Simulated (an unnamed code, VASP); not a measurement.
# ZrTeSe: VASP beside the unnamed code

Aim: how closely do two programs agree when they are given the same cell, functional and k mesh? The cell is taken from a series of runs on this material, whose earlier steps may have relaxed, scaled, displaced or heated it; both programs get it as it stands.

Main program and level: unnamed code; plane waves, with VASP 6.6.1 beside it; PBE.

### Step 1. The starting structure

The cell holds 3 atoms: 1 Zr, 1 Se and 1 Te. Cell: a = 3.889 Å, b = 4.006 Å, c = 30.000 Å, α = 90.0°, β = 90.0°, γ = 119.0°. Vacuum lies along c.

As a file:

```xyz
3
Lattice="3.8890 0.0000 0.0000 -1.9445 3.5027 0.0000 0.0000 0.0000 30.0000" Properties=species:S:1:pos:R:3
Zr    0.0000    0.0049   10.1053
Se    0.0000    2.3112   11.5431
Te    1.9445    1.1866    8.2516
```

### Step 2. VASP: zone-centre phonons, PBE, pair 1

Second derivatives magnify differences that forces hide, and they need a tight electronic threshold.

Lines of VASP's logs that name or quote its potential files are left out.

The input, INCAR:

```
SYSTEM = ZrTeSe
PREC = Accurate
ENCUT = 500
EDIFF = 1E-08
NELM = 120
ISMEAR = 1
SIGMA = 0.2
LREAL = .FALSE.
ALGO = Normal
GGA = PE
NBANDS = 18
LASPH = .TRUE.
LORBIT = 11
LWAVE = .FALSE.
LCHARG = .FALSE.
ISIF = 2
IBRION = 8
GGA_COMPAT = .FALSE.
NELMDL = -8
KPAR = 2
```

The input, POSCAR:

```
ZrTeSe
1.0
    3.8889826561      0.0000000000      0.0000000000
   -1.9444913281      3.5026760859      0.0000000000
    0.0000000000      0.0000000000     30.0000000000
Zr Se Te
1 1 1
Direct
    0.0007012234      0.0014024468      0.3368443087
    0.3299167942      0.6598335885      0.3847691442
    0.6693819824      0.3387639648      0.2750532138
```

The input, KPOINTS:

```
Automatic mesh
0
Gamma
12 12 1
0 0 0
```

The projector-augmented-wave data sets are Zr_sv, Se and Te (PBE family, release 64).

Run with:

```bash
> mpirun -np 2 vasp_std
```

Numbers of over 12 decimals in the logs are rounded to 6 here.

The program printed:

```text
[banner, memory and clock lines left out]
running    2 mpi-ranks, on    1 nodes
 distrk:  each k-point on    1 cores,    2 groups
 distr:  one band on    1 cores,    1 groups

 POSCAR found type information on POSCAR ZrSeTe
 POSCAR found :  3 types and       3 ions
 LDA part: xc-table for (Slater+PW92), standard interpolation
 POSCAR, INCAR and KPOINTS ok, starting setup
 FFT: planning ... GRIDC
 FFT: planning ... GRID_SOFT
 FFT: planning ... GRID
 WAVECAR not read
 entering main loop
       N       E                     dE             d eps       ncg     rms          rms(c)
DAV:   1     0.165669369988E+03    0.16567E+03   -0.91537E+03  1956   0.905E+02
DAV:   2     0.115458360444E-01   -0.16566E+03   -0.16238E+03  2150   0.203E+02
DAV:   3    -0.188743695031E+02   -0.18886E+02   -0.18839E+02  2754   0.652E+01
DAV:   4    -0.199965983583E+02   -0.11222E+01   -0.11199E+01  2422   0.120E+01
DAV:   5    -0.200216339185E+02   -0.25036E-01   -0.25021E-01  2424   0.217E+00
DAV:   6    -0.200221804596E+02   -0.54654E-03   -0.54643E-03  2320   0.299E-01
DAV:   7    -0.200221917968E+02   -0.11337E-04   -0.11337E-04  2448   0.426E-02
DAV:   8    -0.200221921989E+02   -0.40211E-06   -0.40194E-06  2334   0.677E-03    0.117E+01
DAV:   9    -0.185685383710E+02    0.14537E+01   -0.61702E+00  1712   0.124E+01    0.546E+00
DAV:  10    -0.185087757360E+02    0.59763E-01   -0.74006E-01  1970   0.409E+00    0.223E+00
DAV:  11    -0.184980055318E+02    0.10770E-01   -0.11428E-01  2128   0.178E+00    0.761E-01
DAV:  12    -0.184975742617E+02    0.43127E-03   -0.10142E-02  2228   0.669E-01    0.265E-01
DAV:  13    -0.184968418939E+02    0.73237E-03   -0.15383E-03  2344   0.287E-01    0.957E-02
DAV:  14    -0.184965169681E+02    0.32493E-03   -0.39564E-04  2200   0.105E-01    0.476E-02
[...]
DAV:  24    -0.184968427284E+02   -0.41963E-05   -0.12157E-07  1930   0.937E-04    0.314E-04
DAV:  25    -0.184968447489E+02   -0.20205E-05   -0.38103E-08  1846   0.509E-04    0.152E-04
DAV:  26    -0.184968451944E+02   -0.44556E-06   -0.22591E-09  1728   0.162E-04    0.842E-05
DAV:  27    -0.184968455421E+02   -0.34767E-06   -0.12458E-09  1586   0.137E-04    0.350E-05
DAV:  28    -0.184968456518E+02   -0.10965E-06   -0.18013E-10  1624   0.883E-05    0.221E-05
DAV:  29    -0.184968456744E+02   -0.22691E-07    0.10281E-09  1384   0.309E-05    0.163E-05
DAV:  30    -0.184968456873E+02   -0.12900E-07    0.10617E-09  1262   0.216E-05    0.387E-06
DAV:  31    -0.184968456913E+02   -0.39586E-08    0.11009E-09  1100   0.101E-05
   1 F= -.18496846E+02 E0= -.18497620E+02  d E =0.232184E-02
 Linear response reoptimize wavefunctions to high precision
DAV:   1    -0.184968456924E+02   -0.10791E-08    0.11093E-09  1440   0.542E-06
DAV:   2    -0.184968456924E+02   -0.18190E-10    0.11160E-09  1028   0.185E-06
DAV:   3    -0.184968456924E+02    0.10914E-10    0.11170E-09   980   0.101E-06
 Linear response DOF=           9
 Linear response progress:
  Degree of freedom:   1/  9
       N       E                     dE             d eps       ncg     rms          rms(c)
RMM:   1    -0.716816365232E+00   -0.71682E+00    0.33131E+00  2784   0.155E+01
RMM:   2    -0.666752164621E+00    0.50064E-01   -0.26460E-01  4341   0.312E+00    0.206E-01
RMM:   3    -0.668883089474E+00   -0.21309E-02   -0.39858E-02  4995   0.968E-01    0.854E-02
RMM:   4    -0.671337564671E+00   -0.24545E-02   -0.69832E-03  6526   0.325E-01    0.539E-02
RMM:   5    -0.671834500011E+00   -0.49694E-03   -0.92973E-04  6594   0.115E-01    0.222E-02
RMM:   6    -0.671807679801E+00    0.26820E-04   -0.12629E-04  6849   0.529E-02    0.289E-03
RMM:   7    -0.671783354398E+00    0.24325E-04   -0.38955E-05  7097   0.274E-02    0.178E-03
RMM:   8    -0.671777774478E+00    0.55799E-05   -0.14457E-05  7241   0.164E-02    0.976E-04
RMM:   9    -0.671784751690E+00   -0.69772E-05   -0.11992E-05  7271   0.107E-02    0.466E-04
RMM:  10    -0.671790145617E+00   -0.53939E-05   -0.83430E-06  7164   0.741E-03    0.151E-04
RMM:  11    -0.671791017571E+00   -0.87195E-06   -0.66292E-06  7381   0.552E-03    0.157E-04
RMM:  12    -0.671790830484E+00    0.18709E-06   -0.60405E-06  7295   0.429E-03    0.236E-04
[...]
RMM:   5    -0.817566827965E-01   -0.34141E-04   -0.93268E-05  6203   0.313E-02    0.588E-03
RMM:   6    -0.817607537474E-01   -0.40710E-05   -0.20072E-05  6443   0.135E-02    0.282E-03
RMM:   7    -0.817698893384E-01   -0.91356E-05   -0.21816E-06  6520   0.644E-03    0.148E-03
RMM:   8    -0.817708404193E-01   -0.95108E-06   -0.76286E-06  6854   0.322E-03    0.401E-04
RMM:   9    -0.817724074793E-01   -0.15671E-05    0.65800E-06  6864   0.164E-03    0.258E-04
RMM:  10    -0.817728709557E-01   -0.46348E-06   -0.24078E-06  6936   0.893E-04    0.444E-05
RMM:  11    -0.817725575323E-01    0.31342E-06    0.27482E-06  7019   0.496E-04    0.507E-05
RMM:  12    -0.817725570264E-01    0.50593E-09   -0.10725E-06  7119   0.279E-04    0.176E-05
RMM:  13    -0.817726123245E-01   -0.55298E-07    0.74873E-07  7075   0.161E-04    0.700E-06
RMM:  14    -0.817726064642E-01    0.58603E-08   -0.32528E-07  7069   0.914E-05    0.874E-06
RMM:  15    -0.817726362444E-01   -0.29780E-07    0.23802E-07  6876   0.563E-05    0.135E-06
RMM:  16    -0.817726360259E-01    0.21849E-09   -0.87491E-08  7178   0.335E-05    0.149E-06
 first order change of Fermi-energy  -0.93660E-03
[...]
RMM:   3    -0.112294240585E+00   -0.44774E-05   -0.72509E-04  2849   0.135E-01    0.102E-01
RMM:   4    -0.112393362353E+00   -0.99122E-04   -0.21406E-04  3326   0.625E-02    0.375E-02
RMM:   5    -0.112443958621E+00   -0.50596E-04   -0.76809E-05  3431   0.352E-02    0.101E-02
RMM:   6    -0.112427038085E+00    0.16921E-04   -0.21753E-05  3717   0.168E-02    0.470E-03
RMM:   7    -0.112410824964E+00    0.16213E-04   -0.56101E-06  3798   0.907E-03    0.139E-03
RMM:   8    -0.112409006529E+00    0.18184E-05   -0.38866E-07  3967   0.454E-03    0.573E-04
RMM:   9    -0.112408531329E+00    0.47520E-06    0.24121E-06  3938   0.246E-03    0.265E-04
RMM:  10    -0.112408309770E+00    0.22156E-06    0.38052E-06  3978   0.133E-03    0.147E-04
RMM:  11    -0.112407079563E+00    0.12302E-05    0.86099E-07  3856   0.863E-04    0.125E-04
RMM:  12    -0.112406840956E+00    0.23861E-06    0.14560E-06  3948   0.502E-04    0.511E-05
RMM:  13    -0.112406486987E+00    0.35397E-06    0.16932E-07  3727   0.358E-04    0.246E-05
RMM:  14    -0.112406478691E+00    0.82960E-08    0.60177E-07  3970   0.190E-04    0.143E-05
RMM:  15    -0.112406501251E+00   -0.22560E-07    0.30554E-07  4024   0.108E-04    0.151E-05
RMM:  16    -0.112406486047E+00    0.15204E-07    0.21614E-07  3981   0.604E-05    0.844E-06
RMM:  17    -0.112406495541E+00   -0.94942E-08    0.78438E-08  3833   0.381E-05    0.439E-06
 first order change of Fermi-energy  -0.12800E+01
 force on displaced ion       2 direction 3 :  -0.000   0.280  -6.701
 Linear response progress:
  Degree of freedom:   7/  9
       N       E                     dE             d eps       ncg     rms          rms(c)
RMM:   1    -0.464379553983E-01   -0.46438E-01   -0.89764E-03  6611   0.814E-01
RMM:   2    -0.432624403280E-01    0.31755E-02   -0.60322E-03  5477   0.289E-01    0.670E-02
RMM:   3    -0.434008466229E-01   -0.13841E-03   -0.58582E-04  5611   0.952E-02    0.446E-02
RMM:   4    -0.434977167595E-01   -0.96870E-04   -0.14746E-04  6007   0.408E-02    0.294E-02
RMM:   5    -0.436585382734E-01   -0.16082E-03   -0.44390E-05  5481   0.309E-02    0.396E-03
RMM:   6    -0.436553666136E-01    0.31717E-05   -0.13491E-05  6201   0.112E-02    0.250E-03
RMM:   7    -0.436571628461E-01   -0.17962E-05   -0.31401E-06  6550   0.532E-03    0.845E-04
RMM:   8    -0.436558792783E-01    0.12836E-05   -0.31903E-06  6723   0.234E-03    0.438E-04
RMM:   9    -0.436565047503E-01   -0.62547E-06   -0.17114E-06  6727   0.130E-03    0.221E-04
RMM:  10    -0.436568897334E-01   -0.38498E-06    0.30136E-07  6874   0.703E-04    0.142E-04
RMM:  11    -0.436570883176E-01   -0.19858E-06   -0.29076E-07  6866   0.402E-04    0.252E-05
RMM:  12    -0.436570775210E-01    0.10797E-07    0.14227E-07  7135   0.223E-04    0.190E-05
RMM:  13    -0.436571062758E-01   -0.28755E-07   -0.14440E-07  7006   0.132E-04    0.973E-06
RMM:  14    -0.436571290362E-01   -0.22760E-07    0.22338E-08  7050   0.799E-05    0.422E-06
RMM:  15    -0.436571241885E-01    0.48477E-08   -0.44603E-08  6997   0.477E-05    0.451E-06
 first order change of Fermi-energy  -0.10676E-02
 force on displaced ion       3 direction 1 :  -2.373  -0.003   0.001
 Linear response progress:
  Degree of freedom:   8/  9
       N       E                     dE             d eps       ncg     rms          rms(c)
RMM:   1    -0.474141774631E-01   -0.47414E-01   -0.80015E-03  3853   0.813E-01
RMM:   2    -0.440974655279E-01    0.33167E-02   -0.60221E-03  3115   0.291E-01    0.684E-02
RMM:   3    -0.442435357921E-01   -0.14607E-03   -0.56872E-04  3251   0.974E-02    0.458E-02
RMM:   4    -0.443422156920E-01   -0.98680E-04   -0.15277E-04  3497   0.410E-02    0.317E-02
RMM:   5    -0.445130016195E-01   -0.17079E-03   -0.45483E-05  3154   0.316E-02    0.466E-03
RMM:   6    -0.445147572488E-01   -0.17556E-05   -0.13854E-05  3653   0.117E-02    0.368E-03
RMM:   7    -0.445134827840E-01    0.12745E-05   -0.28698E-06  3781   0.590E-03    0.108E-03
RMM:   8    -0.445132591826E-01    0.22360E-06   -0.34553E-06  3951   0.274E-03    0.462E-04
RMM:   9    -0.445132537126E-01    0.54700E-08   -0.74494E-07  3940   0.150E-03    0.221E-04
RMM:  10    -0.445135561901E-01   -0.30248E-06    0.65116E-07  4057   0.840E-04    0.834E-05
RMM:  11    -0.445136224186E-01   -0.66228E-07   -0.21373E-08  4111   0.476E-04    0.511E-05
RMM:  12    -0.445136756088E-01   -0.53190E-07    0.67896E-08  4090   0.274E-04    0.146E-05
RMM:  13    -0.445136679843E-01    0.76244E-08   -0.36658E-08  4136   0.164E-04    0.125E-05
 first order change of Fermi-energy  -0.23777E-01
 force on displaced ion       3 direction 2 :   0.000  -2.327   0.276
 Linear response progress:
  Degree of freedom:   9/  9
       N       E                     dE             d eps       ncg     rms          rms(c)
RMM:   1    -0.805356256813E-01   -0.80536E-01    0.10916E-03  3961   0.839E-01
RMM:   2    -0.763174287043E-01    0.42182E-02   -0.63275E-03  3264   0.303E-01    0.125E-01
RMM:   3    -0.762767865300E-01    0.40642E-04   -0.50483E-04  3193   0.105E-01    0.851E-02
RMM:   4    -0.763183489320E-01   -0.41562E-04   -0.16253E-04  3486   0.483E-02    0.560E-02
RMM:   5    -0.763511966911E-01   -0.32848E-04   -0.51566E-05  3471   0.301E-02    0.257E-02
RMM:   6    -0.763728442733E-01   -0.21648E-04   -0.24942E-05  3365   0.212E-02    0.658E-03
RMM:   7    -0.763714949649E-01    0.13493E-05   -0.89715E-06  3816   0.107E-02    0.250E-03
RMM:   8    -0.763699331649E-01    0.15618E-05   -0.40039E-06  3906   0.496E-03    0.160E-03
RMM:   9    -0.763701535642E-01   -0.22040E-06   -0.35889E-06  3910   0.256E-03    0.107E-03
RMM:  10    -0.763707809778E-01   -0.62741E-06   -0.52247E-07  3716   0.193E-03    0.389E-04
RMM:  11    -0.763709555369E-01   -0.17456E-06   -0.19121E-06  3975   0.835E-04    0.133E-04
RMM:  12    -0.763712555690E-01   -0.30003E-06   -0.68371E-08  4008   0.455E-04    0.647E-05
RMM:  13    -0.763718171811E-01   -0.56161E-06   -0.55359E-07  3756   0.304E-04    0.474E-05
RMM:  14    -0.763720414334E-01   -0.22425E-06   -0.18742E-07  3815   0.202E-04    0.674E-05
RMM:  15    -0.763723603341E-01   -0.31890E-06   -0.43181E-07  3519   0.189E-04    0.356E-05
RMM:  16    -0.763724126270E-01   -0.52293E-07   -0.41553E-07  3844   0.909E-05    0.111E-05
RMM:  17    -0.763724362260E-01   -0.23599E-07   -0.17500E-07  4020   0.495E-05    0.518E-06
RMM:  18    -0.763724358046E-01    0.42144E-09    0.16486E-09  3654   0.333E-05    0.542E-06
 first order change of Fermi-energy  -0.37271E+00
 force on displaced ion       3 direction 3 :  -0.000   0.264  -7.427
 Linear response finished
```

Parts of OUTCAR (step 2):

```text
ion  position               nearest neighbor table
   1  0.001  0.001  0.337-   2 2.70   2 2.70   2 2.72   3 2.93   3 2.93   3 2.97
   2  0.330  0.660  0.385-   1 2.70   1 2.70   1 2.72
   3  0.669  0.339  0.275-   1 2.93   1 2.93   1 2.97

  LATTYP: Found a base centered orthorhombic cell.
 ALAT       =     3.8889826561
 B/A-ratio  =     1.8013328398
 C/A-ratio  =     7.7140997152

 Subroutine GETGRP returns: Found  2 space group operations
 (whereof  2 operations were pure point group operations)

The static configuration has the point symmetry C_1h.

 Found     43 irreducible k-points:

   k-points           NKPTS =     43   k-points in BZ     NKDIM =     43   number of bands    NBANDS=     18

   dimension x,y,z NGX =    28 NGY =   30 NGZ =  224
   dimension x,y,z NGXF=    56 NGYF=   60 NGZF=  448

   ENCUT  =  500.0 eV  36.75 Ry    6.06 a.u.   7.09  7.30 54.70*2*pi/ulx,y,z

   NELECT =      24.0000    total number of electrons

 k-points in reciprocal lattice and weights: Automatic mesh
   0.00000000  0.00000000  0.00000000       0.007
   0.08333333 -0.00000000  0.00000000       0.028
   0.16666667 -0.00000000  0.00000000       0.028
   0.25000000 -0.00000000  0.00000000       0.028
   0.33333333 -0.00000000  0.00000000       0.028
   0.41666667 -0.00000000  0.00000000       0.028
   0.50000000 -0.00000000  0.00000000       0.014
   0.00000000  0.08333333  0.00000000       0.014
   0.08333333  0.08333333  0.00000000       0.028
[...]
0.16666667  0.41666667  0.00000000       0.014
   0.00000000  0.50000000  0.00000000       0.007

 average (electrostatic) potential at core
       1 -87.7009       2 -60.9461       3 -96.6165

  Total       -0.2857767     -1.5632162      0.0327178      0.0000000     -0.0016061      0.0000000
  in kB       -1.1204182     -6.1287567      0.1282737      0.0000000     -0.0062968      0.0000000
  external PRESSURE =      -2.3736337 kB  Pullay stress =       0.0000000 kB

  energy-cutoff  :      500.00
  volume of cell :      408.66
      direct lattice vectors                 reciprocal lattice vectors
     3.888982656  0.000000000  0.000000000     0.257136657  0.142747998  0.000000000
    -1.944491328  3.502676086  0.000000000     0.000000000  0.285495997  0.000000000
     0.000000000  0.000000000 30.000000000     0.000000000  0.000000000  0.033333333

 POSITION                                       TOTAL-FORCE (eV/Angst)
 -----------------------------------------------------------------------------------
     -0.00000      0.00491     10.10533        -0.000000      0.000934     -0.001374
     -0.00000      2.31118     11.54307         0.000000     -0.001155      0.013899
      1.94449      1.18658      8.25160        -0.000000      0.000221     -0.012525
 -----------------------------------------------------------------------------------
    total drift:                               -0.000001      0.000009      0.000007

 Eigenvectors and eigenvalues of the dynamical matrix
 ----------------------------------------------------

   1 f  =    6.778343 THz    42.589583 2PiTHz  226.101175 cm-1    28.032960 meV
             X         Y         Z           dx          dy          dz
     -0.000000  0.004912 10.105329     0.000000   -0.057274    0.817410
     -0.000000  2.311183 11.543074    -0.000000    0.042467   -0.475035
      1.944491  1.186580  8.251596    -0.000000    0.014825   -0.317616

   2 f  =    4.521128 THz    28.407085 2PiTHz  150.808597 cm-1    18.697875 meV
             X         Y         Z           dx          dy          dz
     -0.000000  0.004912 10.105329     0.000000   -0.029006   -0.150990
     -0.000000  2.311183 11.543074    -0.000000    0.091475   -0.706400
      1.944491  1.186580  8.251596     0.000000   -0.047877    0.683154

   3 f  =    4.134188 THz    25.975872 2PiTHz  137.901681 cm-1    17.097622 meV
             X         Y         Z           dx          dy          dz
     -0.000000  0.004912 10.105329     0.516987   -0.000000   -0.000000
     -0.000000  2.311183 11.543074    -0.827642    0.000000    0.000000
      1.944491  1.186580  8.251596     0.218477   -0.000000   -0.000000

   4 f  =    4.083914 THz    25.659985 2PiTHz  136.224691 cm-1    16.889702 meV
             X         Y         Z           dx          dy          dz
     -0.000000  0.004912 10.105329    -0.000000   -0.506538   -0.034932
     -0.000000  2.311183 11.543074     0.000000    0.824771    0.101426
      1.944491  1.186580  8.251596    -0.000000   -0.221659   -0.050323

   5 f  =    2.678403 THz    16.828903 2PiTHz   89.341912 cm-1    11.076980 meV
             X         Y         Z           dx          dy          dz
     -0.000000  0.004912 10.105329     0.657005   -0.000000   -0.000000
     -0.000000  2.311183 11.543074     0.220058   -0.000000   -0.000000
      1.944491  1.186580  8.251596    -0.721054    0.000000    0.000000

   6 f  =    2.626781 THz    16.504549 2PiTHz   87.619969 cm-1    10.863487 meV
             X         Y         Z           dx          dy          dz
     -0.000000  0.004912 10.105329    -0.000000   -0.658965   -0.037506
     -0.000000  2.311183 11.543074    -0.000000   -0.209759   -0.005702
      1.944491  1.186580  8.251596     0.000000    0.720417    0.036411

   7 f/i=    0.000976 THz     0.006130 2PiTHz    0.032543 cm-1     0.004035 meV
             X         Y         Z           dx          dy          dz
     -0.000000  0.004912 10.105329    -0.000000   -0.023480    0.553047
     -0.000000  2.311183 11.543074    -0.000000   -0.021877    0.514342
      1.944491  1.186580  8.251596    -0.000000   -0.028040    0.654046

   8 f/i=    0.004602 THz     0.028917 2PiTHz    0.153515 cm-1     0.019033 meV
             X         Y         Z           dx          dy          dz
     -0.000000  0.004912 10.105329     0.000000   -0.551825   -0.023581
     -0.000000  2.311183 11.543074     0.000000   -0.514882   -0.021743
      1.944491  1.186580  8.251596     0.000000   -0.654652   -0.028061

   9 f/i=    0.018100 THz     0.113724 2PiTHz    0.603742 cm-1     0.074854 meV
             X         Y         Z           dx          dy          dz
     -0.000000  0.004912 10.105329     0.548697    0.000000    0.000000
     -0.000000  2.311183 11.543074     0.516316    0.000000    0.000000
      1.944491  1.186580  8.251596     0.657533    0.000000    0.000000

 ELASTIC MODULI CONTR FROM IONIC RELAXATION (kBar)
 Direction    XX          YY          ZZ          XY          YZ          ZX
 --------------------------------------------------------------------------------
 XX         -78.0616    -49.9824   -105.3634      0.0000     40.9626     -0.0000
 YY         -49.9824    -69.4698   -100.8222      0.0000    -27.3347      0.0000
 ZZ        -105.3634   -100.8222   -179.4646      0.0000      5.3845     -0.0000
 XY           0.0000      0.0000      0.0000    -19.5431      0.0000     40.4960
 YZ          40.9626    -27.3347      5.3845      0.0000   -108.0917      0.0000
 ZX          -0.0000      0.0000     -0.0000     40.4960      0.0000    -88.1308
 --------------------------------------------------------------------------------
```

[end of part 1 of 2]

[Lines on the potential files, build, host, timing and source positions are cut from VASP's logs without a mark.]

[Logs are printed without paths, hosts, clocks, repeated set-up lines and the standing remarks that a program may print on its own settings, such as how far it seeks lower states.]

[Hosts, paths, dates, database ids (printed as entryN), source tags and the programs' standing remarks are cut or masked in the printed files.]

[VASP runs that did not converge can be left out without a line of their own.]
